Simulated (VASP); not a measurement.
Output of a VASP run:

File OUTCAR:
```
 ion  position               nearest neighbor table
   1  0.667  0.333  0.800-   9 2.97   9 2.97   9 2.97  14 2.97  14 2.97  14 2.97
   2  0.333  0.667  0.200-   8 2.97   8 2.97   8 2.97  15 2.97  15 2.97  15 2.97
   3  0.000  0.000  0.400-  10 2.97  10 2.97  10 2.97  12 2.97  12 2.97  12 2.97
   4  0.000  0.000  0.600-  11 2.97  11 2.97  11 2.97  13 2.97  13 2.97  13 2.97
   5  0.000  0.000  0.000-   6 2.97   7 2.97   6 2.97   7 2.97   6 2.97   7 2.97
   6  0.667  0.333  0.953-   5 2.97   5 2.97   5 2.97
   7  0.333  0.667  0.047-   5 2.97   5 2.97   5 2.97
   8  0.667  0.333  0.153-   2 2.97   2 2.97   2 2.97
   9  0.333  0.667  0.847-   1 2.97   1 2.97   1 2.97
  10  0.333  0.667  0.447-   3 2.97   3 2.97   3 2.97
  11  0.667  0.333  0.553-   4 2.97   4 2.97   4 2.97
  12  0.667  0.333  0.353-   3 2.97   3 2.97   3 2.97
  13  0.333  0.667  0.647-   4 2.97   4 2.97   4 2.97
  14  0.000  0.000  0.753-   1 2.97   1 2.97   1 2.97
  15  0.000  0.000  0.247-   2 2.97   2 2.97   2 2.97
  LATTYP: Found a hexagonal cell.
 ALAT       =     4.2250100000
 C/A-ratio  =     8.4797901070
 Subroutine PRICEL returns:
 Original cell was already a primitive cell.
 Subroutine GETGRP returns: Found 12 space group operations
The static configuration has the point symmetry D_3d.
The dynamic configuration has the point symmetry D_3d.
 Subroutine INISYM returns: Found 12 space group operations
 Subroutine IBZKPT returns following result:
 Found      4 irreducible k-points:

 Following reciprocal coordinates:
            Coordinates               Weight
  0.000000  0.000000  0.000000      1.000000
  0.500000 -0.000000  0.000000      3.000000
  0.000000  0.000000  0.500000      1.000000
  0.500000 -0.000000  0.500000      3.000000
   k-points           NKPTS =      4   k-points in BZ     NKDIM =      4   number of bands    NBANDS=     78
   number of dos      NEDOS =    301   number of ions     NIONS =     15
   total plane-waves  NPLWV = 110592
   dimension x,y,z NGX =    24 NGY =   24 NGZ =  192
   dimension x,y,z NGXF=    48 NGYF=   48 NGZF=  384
   ions per type =               5  10
   PREC   = accura    normal or accurate (medium, high low for compatibility)
   ISTART =      0    job   : 0-new  1-cont  2-samecut
   ICHARG =      2    charge: 1-file 2-atom 10-const
   ISPIN  =      1    spin polarized calculation?
   LNONCOLLINEAR =      F non collinear calculations
   LSORBIT =      F    spin-orbit coupling
   INIWAV =      1    electr: 0-lowe 1-rand  2-diag
   ENCUT  =  240.0 eV  17.64 Ry    4.20 a.u.   5.34  5.34 45.26*2*pi/ulx,y,z
   NELM   =    100;   NELMIN=  2; NELMDL= -5     # of ELM steps
   EDIFF  = 0.1E-02   stopping-criterion for ELM
   LREAL  =      T    real-space projection
   NLSPLINE    = F    spline interpolate recip. space projectors
   LMAXMIX     =    4 max onsite mixed and CHGCAR
   VOSKOWN=      0    Vosko Wilk Nusair interpolation
   EDIFFG = 0.1E-01   stopping-criterion for IOM
   NSW    =      0    number of steps for IOM
   NBLOCK =      1;   KBLOCK =      1    inner block; outer block
   IBRION =     -1    ionic relax: 0-MD 1-quasi-New 2-CG
   NFREE  =      0    steps in history (QN), initial steepest desc. (CG)
   ISIF   =      2    stress and relaxation
   ISYM   =      2    0-nonsym 1-usesym 2-fastsym
   TEIN   =    0.0    initial temperature
   TEBEG  =    0.0;   TEEND  =   0.0 temperature during run
   SMASS  =  -3.00    Nose mass-parameter (am)
   PSTRESS=    0.0 pullay stress
   NELECT =     130.0000    total number of electrons
   EFERMI =   0.00;   METHOD = LEGACY
   ISMEAR =     0;   SIGMA  =   0.02  broadening in eV -4-tet -1-fermi 0-gaus
   IALGO  =     38    algorithm
   LDIAG  =      T    sub-space diagonalisation (order eigenvalues)
   IMIX   =      4    mixing-type and parameters
     AMIX     =   0.40;   BMIX     =  1.00
     AMIX_MAG =   1.60;   BMIX_MAG =  1.00
     AMIN     =   0.10
   GGA     = PE    functional components
   VOSKOWN =     0    Vosko Wilk Nusair interpolation
   LHFCALC =     F    Hartree Fock is set to
   LHFONE  =     F    Hartree Fock one center treatment
   AEXX    =    0.0000 exact exchange contribution
   IVDW    =     0    specifies the selected vdW correction
...
```

**OSZICAR**
```
       N       E                     dE             d eps       ncg     rms          rms(c)
DAV:   1     0.614476399423E+03    0.61448E+03   -0.36944E+04   648   0.766E+02
DAV:   2     0.189397486024E+02   -0.59554E+03   -0.57626E+03   756   0.213E+02
DAV:   3    -0.239492716417E+02   -0.42889E+02   -0.42550E+02   696   0.560E+01
DAV:   4    -0.249105419558E+02   -0.96127E+00   -0.96027E+00   736   0.903E+00
DAV:   5    -0.249228373675E+02   -0.12295E-01   -0.12293E-01   698   0.105E+00    0.134E+01
DAV:   6    -0.227865603177E+02    0.21363E+01   -0.49738E+00   630   0.105E+01    0.116E+01
DAV:   7    -0.226801877136E+02    0.10637E+00   -0.19741E+00   670   0.392E+00    0.531E+00
DAV:   8    -0.226868489680E+02   -0.66613E-02   -0.14577E-01   682   0.179E+00    0.158E+00
DAV:   9    -0.226872204845E+02   -0.37152E-03   -0.10950E-02   682   0.411E-01    0.636E-01
DAV:  10    -0.226864003502E+02    0.82013E-03   -0.38563E-03   538   0.218E-01
   1 F= -.22686400E+02 E0= -.22686400E+02  d E =-.282336E-15
```

OUTCAR:
```
------------------------ aborting loop because EDIFF is reached ----------------------------------------
  FORCE on cell =-STRESS in cart. coord.  units (eV):
  Direction    XX          YY          ZZ          XY          YZ          ZX
  --------------------------------------------------------------------------------------
  Total       11.0101777     11.0101778     -8.1987429      0.0000000      0.0000000     -0.0000000
  in kB       31.8497445     31.8497447    -23.7169529      0.0000000      0.0000000     -0.0000000
  external PRESSURE =      13.3275121 kB  Pullay stress =       0.0000000 kB
  volume of cell :      553.86
      direct lattice vectors                 reciprocal lattice vectors
     4.225010000  0.000000000  0.000000000     0.236685830  0.136650628  0.000000000
    -2.112505000  3.658966000  0.000000000     0.000000000  0.273301255  0.000000000
     0.000000000  0.000000000 35.827198000     0.000000000  0.000000000  0.027911756
  FREE ENERGIE OF THE ION-ELECTRON SYSTEM (eV)
  ---------------------------------------------------
  free  energy   TOTEN  =       -22.6864003502 eV

  energy  without entropy=      -22.6864003502  energy(sigma->0) =      -22.68640035
```
(Selected blocks of OUTCAR.)

### POSCAR
```
CdI2
1
    4.2250100000     0.0000000000     0.0000000000
   -2.1125050000     3.6589660000     0.0000000000
    0.0000000000     0.0000000000    35.8271980000
Cd I
5 10
Direct
  0.6666670000   0.3333330000   0.8001500000
  0.3333330000   0.6666670000   0.1998500000
  0.0000000000   0.0000000000   0.4000600000
  0.0000000000   0.0000000000   0.5999400000
  0.0000000000   0.0000000000   0.0000000000
  0.6666670000   0.3333330000   0.9526800000
  0.3333330000   0.6666670000   0.0473200000
  0.6666670000   0.3333330000   0.1525600000
  0.3333330000   0.6666670000   0.8474400000
  0.3333330000   0.6666670000   0.4473100000
  0.6666670000   0.3333330000   0.5526900000
  0.6666670000   0.3333330000   0.3526800000
  0.3333330000   0.6666670000   0.6473200000
  0.0000000000   0.0000000000   0.7528000000
  0.0000000000   0.0000000000   0.2472000000
```

Task: Write an INCAR and KPOINTS that could have produced this output.

Result: Several could match; the one computed here: the input of the run itself, PBE GGA, plane waves, VASP's PBE PAW potentials (set 64).

File KPOINTS:
```
Automatic mesh
0
Gamma
2 2 2
0 0 0
```

### INCAR
```
SYSTEM = CdI2
PREC = Accurate
ENCUT = 240
EDIFF = 1E-03
NELM = 100
ALGO = Normal
LREAL = Auto
LASPH = .TRUE.
ISMEAR = 0
SIGMA = 0.02
GGA = PE
LMAXMIX = 4
LWAVE = .FALSE.
LCHARG = .FALSE.
ISIF = 2
```

POTCAR, in this order: Cd I (PBE.64 set). Program: vasp_std.

At this cut-off the stress carries a Pulay error, which pulls relaxed volumes low.

The structure comes from a computed database's CdI2 entry; how it stands against other phases isn't given here. The cell was not relaxed at this level. The k-mesh is coarse (spacing up to 0.86 per Å, 2π included), so the numbers may not be converged in it. The run is one of a series of settings (EDIFF = 1E-03, ENCUT = 240, KPOINTS 2×2×2 Γ-centred mesh against the base run), some of them coarse on purpose.
